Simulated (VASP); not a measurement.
Computed with MS2 meta-GGA, VASP's PBE PAW potentials (set 64) (plane waves; VASP).

The input files of a VASP run:

**POSCAR**
```
ZrSe2
1
    1.8952491901    -3.2826681213     0.0000000000
    1.8952491901     3.2826681213     0.0000000000
    0.0000000000     0.0000000000     6.4185516253
Zr Se
1 2
Direct
  0.0000000000   0.0000000000   0.0000000000
  0.3333330000   0.6666670000   0.2446364775
  0.6666670000   0.3333330000   0.7553635225
```

**KPOINTS**
```
Automatic mesh
0
Gamma
7 7 4
0 0 0
```

### INCAR
```
SYSTEM = ZrSe2
PREC = Accurate
ENCUT = 520
EDIFF = 1E-7
NELM = 100
ALGO = Normal
LREAL = .FALSE.
LASPH = .TRUE.
ISMEAR = 0
SIGMA = 0.05
METAGGA = MS2
LMIXTAU = .TRUE.
LMAXMIX = 4
LWAVE = .FALSE.
LCHARG = .FALSE.
ISIF = 4
IBRION = 2
NSW = 30
EDIFFG = -0.01
```

POTCAR, in this order: Zr_sv Se (PBE.64 set). Program: vasp_std.

Output

File OSZICAR:
```
       N       E                     dE             d eps       ncg     rms          rms(c)
DAV:   1     0.139634385138E+03    0.13963E+03   -0.10991E+04   896   0.127E+03
DAV:   2    -0.407012531374E+02   -0.18034E+03   -0.17781E+03  1224   0.302E+02
DAV:   3    -0.597167021349E+02   -0.19015E+02   -0.18344E+02  1696   0.712E+01
DAV:   4    -0.605426817334E+02   -0.82598E+00   -0.81986E+00   936   0.158E+01
DAV:   5    -0.605722590568E+02   -0.29577E-01   -0.29572E-01  1456   0.260E+00    0.630E+01
DAV:   6    -0.370898997779E+02    0.23482E+02   -0.36345E+02   896   0.785E+01    0.305E+01
DAV:   7    -0.272034895136E+02    0.98864E+01   -0.21358E+01  1272   0.421E+01    0.196E+01
DAV:   8    -0.306230544886E+02   -0.34196E+01   -0.20515E+01  1176   0.305E+01    0.157E+01
DAV:   9    -0.313054255444E+02   -0.68237E+00   -0.26029E+00  1264   0.118E+01    0.103E+01
DAV:  10    -0.285179348922E+02    0.27875E+01   -0.25607E+00   936   0.145E+01    0.706E+00
DAV:  11    -0.200944065666E+02    0.84235E+01   -0.71002E+00   896   0.270E+01    0.313E+00
DAV:  12    -0.191174571097E+02    0.97695E+00   -0.64802E+00   896   0.285E+01    0.328E+00
DAV:  13    -0.198469636892E+02   -0.72951E+00   -0.70226E-01  1248   0.114E+01    0.353E+00
DAV:  14    -0.199881011517E+02   -0.14114E+00   -0.97592E-02  1392   0.323E+00    0.378E+00
DAV:  15    -0.204716616415E+02   -0.48356E+00   -0.46698E-01   896   0.720E+00    0.347E+00
DAV:  16    -0.216046524209E+02   -0.11330E+01   -0.21165E+00  1192   0.120E+01    0.330E+00
DAV:  17    -0.215898912203E+02    0.14761E-01   -0.11601E-01  1184   0.384E+00    0.251E+00
DAV:  18    -0.216405025280E+02   -0.50611E-01   -0.48736E-01  1192   0.591E+00    0.167E+00
DAV:  19    -0.215189660009E+02    0.12154E+00   -0.33377E-01  1224   0.553E+00    0.185E+00
DAV:  20    -0.215425431590E+02   -0.23577E-01   -0.20153E-02  1440   0.117E+00    0.198E+00
DAV:  21    -0.215258086327E+02    0.16735E-01   -0.71094E-03  1560   0.675E-01    0.177E+00
DAV:  22    -0.215323440958E+02   -0.65355E-02   -0.20245E-02   984   0.129E+00    0.105E+00
DAV:  23    -0.215257623235E+02    0.65818E-02   -0.14975E-02   976   0.156E+00    0.578E-01
DAV:  24    -0.215238288206E+02    0.19335E-02   -0.33145E-03  1320   0.504E-01    0.576E-01
DAV:  25    -0.215235077093E+02    0.32111E-03   -0.20148E-04  1208   0.138E-01    0.549E-01
DAV:  26    -0.215229579323E+02    0.54978E-03   -0.76286E-04  1360   0.202E-01    0.509E-01
DAV:  27    -0.215229324119E+02    0.25520E-04   -0.29012E-03  1112   0.499E-01    0.433E-01
DAV:  28    -0.215228276348E+02    0.10478E-03   -0.18614E-04  1344   0.102E-01    0.411E-01
DAV:  29    -0.215225738039E+02    0.25383E-03   -0.14609E-04  1232   0.117E-01    0.364E-01
DAV:  30    -0.215224791490E+02    0.94655E-04   -0.11959E-03  1040   0.374E-01    0.210E-01
DAV:  31    -0.215223804205E+02    0.98728E-04   -0.14331E-04  1424   0.916E-02    0.190E-01
DAV:  32    -0.215223217725E+02    0.58648E-04   -0.43423E-05   952   0.730E-02    0.161E-01
DAV:  33    -0.215221418921E+02    0.17988E-03   -0.33524E-04  1136   0.164E-01    0.859E-02
DAV:  34    -0.215220919106E+02    0.49981E-04   -0.24816E-04  1152   0.149E-01    0.274E-02
DAV:  35    -0.215220830624E+02    0.88482E-05   -0.34701E-05  1456   0.456E-02    0.125E-02
DAV:  36    -0.215220842985E+02   -0.12360E-05   -0.31200E-06  1008   0.180E-02    0.106E-02
DAV:  37    -0.215220790829E+02    0.52156E-05   -0.39752E-06  1160   0.185E-02    0.107E-02
DAV:  38    -0.215220803270E+02   -0.12441E-05   -0.14034E-06   936   0.136E-02    0.568E-03
DAV:  39    -0.215220809558E+02   -0.62882E-06   -0.10946E-07   672   0.398E-03    0.426E-03
DAV:  40    -0.215220807376E+02    0.21818E-06   -0.18633E-07   632   0.358E-03    0.255E-03
DAV:  41    -0.215220809134E+02   -0.17581E-06   -0.37472E-07  1008   0.548E-03    0.935E-04
DAV:  42    -0.215220808695E+02    0.43891E-07   -0.15817E-08   464   0.114E-03
   1 F= -.21522081E+02 E0= -.21522081E+02  d E =-.215221E+02
       N       E                     dE             d eps       ncg     rms          rms(c)
DAV:   1    -0.215223001503E+02   -0.21924E-03   -0.93500E-03   896   0.783E-01    0.637E-02
DAV:   2    -0.215221186504E+02    0.18150E-03   -0.57592E-04  1008   0.164E-01    0.308E-02
DAV:   3    -0.215221492680E+02   -0.30618E-04   -0.96443E-05  1048   0.923E-02    0.166E-02
DAV:   4    -0.215221355848E+02    0.13683E-04   -0.47184E-05  1056   0.641E-02    0.657E-03
DAV:   5    -0.215221466482E+02   -0.11063E-04   -0.21400E-05   896   0.506E-02    0.385E-03
DAV:   6    -0.215221479225E+02   -0.12743E-05   -0.32001E-06   920   0.186E-02    0.985E-04
DAV:   7    -0.215221483254E+02   -0.40284E-06   -0.48693E-07  1024   0.699E-03    0.512E-04
DAV:   8    -0.215221483703E+02   -0.44909E-07   -0.64355E-08   624   0.266E-03
   2 F= -.21522148E+02 E0= -.21522148E+02  d E =-.675007E-04
```

### OUTCAR
```
------------------------ aborting loop because EDIFF is reached ----------------------------------------
  FORCE on cell =-STRESS in cart. coord.  units (eV):
  Direction    XX          YY          ZZ          XY          YZ          ZX
  --------------------------------------------------------------------------------------
  Total       -0.0312745     -0.0312745      0.0125293      0.0000000     -0.0000000      0.0000000
  in kB       -0.6273942     -0.6273943      0.2513481      0.0000000     -0.0000000      0.0000000
  external PRESSURE =      -0.3344801 kB  Pullay stress =       0.0000000 kB
  volume of cell :       79.87
      direct lattice vectors                 reciprocal lattice vectors
     1.894305817 -3.281034151  0.000000000     0.263948933 -0.152390977  0.000000000
     1.894305817  3.281034151 -0.000000000     0.263948933  0.152390977 -0.000000000
     0.000000000  0.000000000  6.424946156    -0.000000000  0.000000000  0.155643328
 POSITION                                       TOTAL-FORCE (eV/Angst)
 -----------------------------------------------------------------------------------
      3.78861      0.00000      0.00000         0.000000     -0.000000      0.000000
      1.89431      1.09368      1.57198        -0.000000     -0.000000     -0.004793
      1.89431     -1.09368      4.85297        -0.000000      0.000000      0.004793
 -----------------------------------------------------------------------------------
    total drift:                                0.000000      0.000000     -0.000000
  FREE ENERGIE OF THE ION-ELECTRON SYSTEM (eV)
  ---------------------------------------------------
  free  energy   TOTEN  =       -21.5221483703 eV

  energy  without entropy=      -21.5221483703  energy(sigma->0) =      -21.52214837

 reached required accuracy - stopping structural energy minimisation
```
(Selected blocks of OUTCAR.)

File CONTCAR:
```
ZrSe2
   1.00000000000000
     1.8943058169022384   -3.2810341505281873    0.0000000000000000
     1.8943058169022384    3.2810341505281873   -0.0000000000000000
     0.0000000000000000    0.0000000000000000    6.4249461555752010
  Zr              Se
     1     2
Direct
     1.0000000000000000    1.0000000000000000    0.0000000000000000
     0.3333330000000032    0.6666669999999968    0.2446682200234382
     0.6666669999999968    0.3333330000000032    0.7553317799765618
```

The compound is ZrSe2 in the 1T layered structure. This run relaxes it. Symmetry was kept, so distortions that lower it aren't found.
